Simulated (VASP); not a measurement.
# TlRu with r2SCAN: from relaxation to properties

What structure does TlRu take at this level, and what are its properties? The steps: relaxing cell and atoms (r2SCAN), second relaxation, single point with fields (r2SCAN), bands along the symmetry lines (r2SCAN), density of states (r2SCAN), elastic constants (r2SCAN) and bands along the symmetry lines (r2SCAN + SOC). The cell is generated by rule, not measured, and may not be a known phase. Left out of this account: 1 further run (relaxation: it shows nothing beyond the runs told).

Program: VASP 6.6.1. Level of theory: r2SCAN; plane waves and PAW (Tl_d, Ru_pv), in the first sound run; inputs show where later runs differ. Results are calculated unless marked as measured.

## (1) Set-up

Before any relaxation, the start is as follows. It takes space group P6/mmm (No. 191, hexagonal). The conventional cell has a = 3.547 Å, b = 3.547 Å, c = 4.937 Å, α = 90.00°, β = 90.00°, γ = 120.00°. Tl has 2 Ru at 2.47 Å nearest. Nearest to Ru lie 2 Tl at 2.47 Å. Farther neighbours are not listed.

## (2) Relaxing cell and atoms (r2SCAN)

Properties are meant for the cell that this level of theory prefers, so cell and atoms are relaxed first (ISIF = 3) until forces and stress are small; EDIFFG sets the threshold. r2SCAN adds the kinetic-energy density, costs more than a GGA and is run with LASPH.

The input, INCAR:

```
SYSTEM = TlRu
PREC = Accurate
ENCUT = 400
EDIFF = 1E-06
NELM = 100
ISMEAR = -1
SIGMA = 0.05
LREAL = .FALSE.
ALGO = Normal
METAGGA = R2SCAN
LASPH = .TRUE.
LORBIT = 11
LWAVE = .FALSE.
LCHARG = .FALSE.
IBRION = 2
NSW = 60
ISIF = 3
EDIFFG = -0.01
```

The input, POSCAR:

```
TlRu
1.0
    3.5471462100      0.0000000000      0.0000000000
   -1.7735731100      3.0719187300      0.0000000000
    0.0000000000      0.0000000000      4.9370145800
Tl Ru
1 1
Direct
    0.0000000000      0.0000000000      0.0000000000
    0.0000000000      0.0000000000      0.5000000000
```

The input, KPOINTS:

```
Automatic mesh
0
Gamma
7 7 5
0 0 0
```

The projector-augmented-wave data sets are Tl_d and Ru_pv (PBE family, release 64).

The run is started by

```sh
mpirun -np 1 vasp_std
```

The log of the run:

```text
[banner, memory and clock lines left out]
running    1 mpi-ranks, on    1 nodes
 distrk:  each k-point on    1 cores,    1 groups
 distr:  one band on    1 cores,    1 groups

 POSCAR found type information on POSCAR TlRu
 POSCAR found :  2 types and       2 ions
|                                                                             |
|               ----> ADVICE to this user running VASP <----                  |
|                                                                             |
|     You enforced a specific xc type in the INCAR file but a different       |
|     [... a line on the potential file left out ...]
|     I HOPE YOU KNOW WHAT YOU ARE DOING!                                     |
|                                                                             |

 LDA part: xc-table for (None), standard interpolation
 POSCAR, INCAR and KPOINTS ok, starting setup
 FFT: planning ... GRIDC
 FFT: planning ... GRID_SOFT
 FFT: planning ... GRID
 WAVECAR not read
 entering main loop
       N       E                     dE             d eps       ncg     rms          rms(c)
DAV:   1     0.794678110868E+02    0.79468E+02   -0.14256E+04   936   0.123E+03
DAV:   2    -0.804540087288E+02   -0.15992E+03   -0.15845E+03   929   0.342E+02
DAV:   3    -0.834113251415E+02   -0.29573E+01   -0.28550E+01   939   0.452E+01
DAV:   4    -0.834492833381E+02   -0.37958E-01   -0.37772E-01  1059   0.438E+00
DAV:   5    -0.834498937126E+02   -0.61037E-03   -0.61034E-03   960   0.486E-01    0.950E+00
DAV:   6    -0.749667062308E+02    0.84832E+01   -0.78532E+00   820   0.252E+01    0.571E+00
DAV:   7    -0.747592792281E+02    0.20743E+00   -0.19261E+00   833   0.707E+00    0.431E+00
DAV:   8    -0.747639481798E+02   -0.46690E-02   -0.54222E-02   941   0.184E+00    0.140E+00
DAV:   9    -0.747646880170E+02   -0.73984E-03   -0.18810E-02   863   0.103E+00    0.251E-01
DAV:  10    -0.747653769785E+02   -0.68896E-03   -0.22379E-03   885   0.351E-01    0.733E-02
DAV:  11    -0.747655852786E+02   -0.20830E-03   -0.41481E-04   935   0.139E-01    0.289E-02
DAV:  12    -0.747655987663E+02   -0.13488E-04   -0.81649E-05   919   0.576E-02    0.587E-03
DAV:  13    -0.747655999432E+02   -0.11769E-05   -0.42543E-06   751   0.145E-02    0.239E-03
DAV:  14    -0.747656003939E+02   -0.45065E-06   -0.57699E-07   439   0.517E-03
   1 F= -.74765600E+02 E0= -.74754013E+02  d E =-.747656E+02
 curvature:   0.00 expect dE= 0.000E+00 dE for cont linesearch  0.000E+00
 trial: gam= 0.00000 g(F)=  0.211E-62 g(S)=  0.233E+01 ort = 0.000E+00 (trialstep = 0.100E+01)
 search vector abs. value=  0.233E+01
 bond charge predicted
       N       E                     dE             d eps       ncg     rms          rms(c)
DAV:   1    -0.101937178399E+03   -0.27172E+02   -0.76031E+02   819   0.233E+02    0.275E+01
DAV:   2    -0.818122894021E+02    0.20125E+02   -0.83577E+01   890   0.505E+01    0.159E+01
DAV:   3    -0.773701302297E+02    0.44422E+01   -0.33100E+01   876   0.273E+01    0.899E+00
DAV:   4    -0.758135754360E+02    0.15566E+01   -0.11422E+01   941   0.161E+01    0.433E+00
DAV:   5    -0.757857573259E+02    0.27818E-01   -0.40214E-01   844   0.385E+00    0.272E+00
DAV:   6    -0.757669721002E+02    0.18785E-01   -0.20121E-01   880   0.331E+00    0.711E-01
DAV:   7    -0.757578130672E+02    0.91590E-02   -0.60146E-02   912   0.106E+00    0.146E-01
DAV:   8    -0.757580947733E+02   -0.28171E-03   -0.21239E-03   842   0.281E-01    0.890E-02
DAV:   9    -0.757581457348E+02   -0.50961E-04   -0.22396E-04   972   0.791E-02    0.345E-02
DAV:  10    -0.757581685773E+02   -0.22843E-04   -0.49534E-05   956   0.399E-02    0.159E-02
DAV:  11    -0.757581694613E+02   -0.88401E-06   -0.97475E-06   681   0.169E-02
   2 F= -.75758169E+02 E0= -.75737690E+02  d E =-.992569E+00
[... from here on, the cycles between the ionic steps are left out ...]
   3 F= -.75781708E+02 E0= -.75761213E+02  d E =-.101611E+01
   4 F= -.75208165E+02 E0= -.75196354E+02  d E =0.573543E+00
   5 F= -.76153320E+02 E0= -.76137216E+02  d E =-.371612E+00
   6 F= -.76155463E+02 E0= -.76139581E+02  d E =-.373755E+00
   7 F= -.76155802E+02 E0= -.76140062E+02  d E =-.374095E+00
   8 F= -.76236716E+02 E0= -.76223394E+02  d E =-.809136E-01
   9 F= -.76237086E+02 E0= -.76223908E+02  d E =-.812836E-01
  10 F= -.76237042E+02 E0= -.76223814E+02  d E =-.812401E-01
  11 F= -.76237059E+02 E0= -.76223912E+02  d E =-.167936E-04
  12 F= -.76237118E+02 E0= -.76223931E+02  d E =-.757587E-04
  13 F= -.76237119E+02 E0= -.76223930E+02  d E =-.763939E-04
 curvature:  -0.25 expect dE=-0.211E-04 dE for cont linesearch -0.358E-07
 trial: gam=-0.04078 g(F)=  0.972E-65 g(S)=  0.842E-04 ort =-0.712E-05 (trialstep = 0.819E+00)
 search vector abs. value=  0.854E-04
 bond charge predicted
       N       E                     dE             d eps       ncg     rms          rms(c)
DAV:   1    -0.762377499501E+02   -0.63074E-03   -0.19035E-02   817   0.121E+00    0.135E-01
DAV:   2    -0.762372490703E+02    0.50088E-03   -0.12509E-03   836   0.263E-01    0.620E-02
DAV:   3    -0.762371741652E+02    0.74905E-04   -0.47608E-04   827   0.125E-01    0.427E-02
DAV:   4    -0.762371454443E+02    0.28721E-04   -0.14458E-04   953   0.795E-02    0.139E-02
DAV:   5    -0.762371468728E+02   -0.14285E-05   -0.62694E-06   855   0.189E-02    0.636E-03
DAV:   6    -0.762371469521E+02   -0.79384E-07   -0.61449E-07   416   0.735E-03
  14 F= -.76237147E+02 E0= -.76224006E+02  d E =-.280851E-04
 trial-energy change:   -0.000028  1 .order   -0.000030   -0.000069    0.000010
 step:   0.7199(harm=  0.7199)  dis= 0.00000  next Energy=   -76.237149 (dE=-0.304E-04)
 reached required accuracy - stopping structural energy minimisation
```

Wall time 6.1 min (1 MPI rank of AMD EPYC 9R14 (Zen 4), shared host); peak memory 0.14 GiB.

The logs omit lines about the potential files and the build; timing stands in the text.

OUTCAR, selected parts (step 2):

```text
ion  position               nearest neighbor table
   1  0.000  0.000  0.000-   2 2.47   2 2.47
   2  0.000  0.000  0.500-   1 2.47   1 2.47

  LATTYP: Found a hexagonal cell.
 ALAT       =     3.5471462100
 C/A-ratio  =     1.3918272007

 Subroutine GETGRP returns: Found 24 space group operations
 (whereof 24 operations were pure point group operations)

The static configuration has the point symmetry D_6h.

 Found     24 irreducible k-points:

   k-points           NKPTS =     24   k-points in BZ     NKDIM =     24   number of bands    NBANDS=     17

   dimension x,y,z NGX =    24 NGY =   24 NGZ =   32
   dimension x,y,z NGXF=    48 NGYF=   48 NGZF=   64

   ENCUT  =  400.0 eV  29.40 Ry    5.42 a.u.   5.78  5.78  8.05*2*pi/ulx,y,z

   NELECT =      27.0000    total number of electrons

 k-points in reciprocal lattice and weights: Automatic mesh
   0.00000000  0.00000000  0.00000000       0.004
   0.14285714  0.00000000  0.00000000       0.024
   0.28571429  0.00000000  0.00000000       0.024
   0.42857143  0.00000000  0.00000000       0.024
   0.14285714  0.14285714  0.00000000       0.024
   0.28571429  0.14285714  0.00000000       0.049
   0.42857143  0.14285714  0.00000000       0.024
   0.28571429  0.28571429  0.00000000       0.024
   0.00000000  0.00000000  0.20000000       0.008
[...]
0.42857143  0.14285714  0.40000000       0.049
   0.28571429  0.28571429  0.40000000       0.049

 average (electrostatic) potential at core
       1 -87.2186       2 -75.3052

 E-fermi :   8.8987

 k-point     1 :       0.0000    0.0000    0.0000
  band No.  band energies     occupation
    ...
      9      -2.2777      2.00000
     10       4.7159      2.00000
     11       6.3331      2.00000
     12       7.6326      2.00000
     13       7.6326      2.00000
     14       9.2884      0.00082
     15       9.2884      0.00082
     16      10.4468      0.00000
     17      18.5397      0.00000

 k-point     2 :       0.1429    0.0000    0.0000
  band No.  band energies     occupation
    ...
      9      -1.8550      2.00000
     10       5.2841      2.00000
     11       6.6228      2.00000
     12       7.3512      2.00000
     13       8.0642      2.00000
     14       9.1853      0.00647
     15       9.3442      0.00027
     16      10.5539      0.00000
     17      18.5396      0.00000

 k-point     3 :       0.2857    0.0000    0.0000
  band No.  band energies     occupation
    ...
      8      -3.1935      2.00000
      9      -0.2189      2.00000
     10       5.8476      2.00000
     11       6.7713      2.00000
     12       7.7129      2.00000
     13       8.9630      0.43314
     14       9.1673      0.00925
     15      10.1823      0.00000
     16      10.9081      0.00000
     17      14.0023      0.00000

  Total        0.0022128      0.0022128      0.0096884     -0.0000000      0.0000000      0.0000000
  in kB        0.0887264      0.0887264      0.3884815     -0.0000000      0.0000000      0.0000000
  external PRESSURE =       0.1886447 kB  Pullay stress =       0.0000000 kB

  energy-cutoff  :      400.00
  volume of cell :       39.96
      direct lattice vectors                 reciprocal lattice vectors
     2.919197304  0.000000001  0.000000000     0.342559922  0.197777063  0.000000000
    -1.459598655  2.528099024  0.000000000    -0.000000000  0.395554126 -0.000000000
    -0.000000000  0.000000000  5.414221940    -0.000000000 -0.000000000  0.184698745

 POSITION                                       TOTAL-FORCE (eV/Angst)
 -----------------------------------------------------------------------------------
      0.00000      0.00000      0.00000        -0.000000      0.000000      0.000000
     -0.00000      0.00000      2.70711         0.000000     -0.000000      0.000000
 -----------------------------------------------------------------------------------
    total drift:                                0.000000     -0.000000      0.000000

  FREE ENERGIE OF THE ION-ELECTRON SYSTEM (eV)
  ---------------------------------------------------
  free  energy   TOTEN  =       -76.2371469521 eV

  energy  without entropy=      -76.2108648059  energy(sigma->0) =      -76.22400588

 reached required accuracy - stopping structural energy minimisation

 total charge
# of ion       s       p       d       tot
------------------------------------------
    1        1.136   0.632   9.662  11.430
    2        0.315   6.131   5.961  12.407
--------------------------------------------------
tot          1.451   6.763  15.623  23.837

[... 3 further parts left out ...]
```

CONTCAR:

```
TlRu
   1.00000000000000
     2.9191973038386929    0.0000000009375897    0.0000000000000000
    -1.4595986552222231    2.5280990239135206    0.0000000000000000
    -0.0000000000000000    0.0000000000000000    5.4142219399339941
  Tl              Ru
     1     1
Direct
     0.0000000000000000    0.0000000000000000    0.0000000000000000
     0.0000000000000000    0.0000000000000000    0.5000000000000000
```

This run has no spin polarisation. Its electron count is odd, so without a moment it is a metal by construction. The k-mesh is coarse for a metal. The PAW data sets were made with PBE, which is usual practice but a small mismatch for other functionals. After so large a change of volume the plane waves of the start cell no longer fit, so the final stress carries a basis-set error. The run keeps the 24 symmetry operations of its start, so it cannot find a distortion of lower symmetry.

The steps of the relaxation:

| step | energy less that of the first step (eV) | largest force (eV/Å) | pressure (GPa) | volume (Å³) |
| --- | --- | --- | --- | --- |
| 1 | 0.0000 | 0.0000 | -2.79 | 53.80 |
| 2 | -0.9926 | 0.0000 | -13.86 | 48.89 |
| 3 | -1.0161 | 0.0000 | -13.68 | 48.50 |
| 4 | -0.4426 | 0.0000 | 38.78 | 33.71 |
| 5 | -1.3877 | 0.0000 | -3.87 | 41.59 |
| 6 | -1.3899 | 0.0000 | -3.07 | 41.28 |
| 7 | -1.3902 | 0.0000 | -2.52 | 41.08 |
| 8 | -1.4711 | 0.0000 | -0.44 | 40.10 |
| 9 | -1.4715 | 0.0000 | -0.22 | 40.04 |
| 10 | -1.4714 | 0.0000 | -0.30 | 40.06 |
| 11 | -1.4715 | 0.0000 | 0.19 | 39.89 |
| 12 | -1.4715 | 0.0000 | -0.02 | 39.97 |
| 13 | -1.4715 | 0.0000 | -0.05 | 39.98 |
| 14 | -1.4715 | 0.0000 | 0.02 | 39.96 |

| cell as run | before | after | change |
| --- | --- | --- | --- |
| a (Å) | 3.547 | 2.919 | -17.7 % |
| b (Å) | 3.547 | 2.919 | -17.7 % |
| c (Å) | 4.937 | 5.414 | +9.7 % |
| volume (Å³/atom) | 26.90 | 19.98 | -25.7 % |

The relaxed structure:

```
Tl Ru
1.0
     2.91920    0.00000    0.00000
    -1.45960    2.52810    0.00000
     0.00000    0.00000    5.41422
Tl Ru
1 1
Direct
  0.00000 0.00000 0.00000
  0.00000 0.00000 0.50000
```

Numbers from this step:

```yaml
electrons: 27
bands: 17
irreducible_k_points: 24
symmetry_operations: 24
free_energy_toten: -76.2371 eV
energy_at_zero_smearing: -76.2240 eV
fermi_energy: 8.899 eV
pressure: 0.01886 GPa
metallic: yes
scf_cycles_over_all_ionic_steps: 119
```

It ends with forces that vanish by symmetry and a pressure of 0.02 GPa.

(Part 1 of 4 ends here.)

[Lines on the potential files, build, host, timing and source positions are cut from VASP's logs without a mark.]

[Logs are printed without paths, hosts, clocks, repeated set-up lines and the standing remarks that a program may print on its own settings, such as how far it seeks lower states.]

[Hosts, paths, dates, database ids (printed as entryN), source tags and the programs' standing remarks are cut or masked in the printed files.]

[A measured line is paired with the nearest computed mode of its activity, which favours agreement.]

[In band tables of VASP the shares of atoms and orbitals are scaled to a sum of 1 inside the atoms' spheres.]
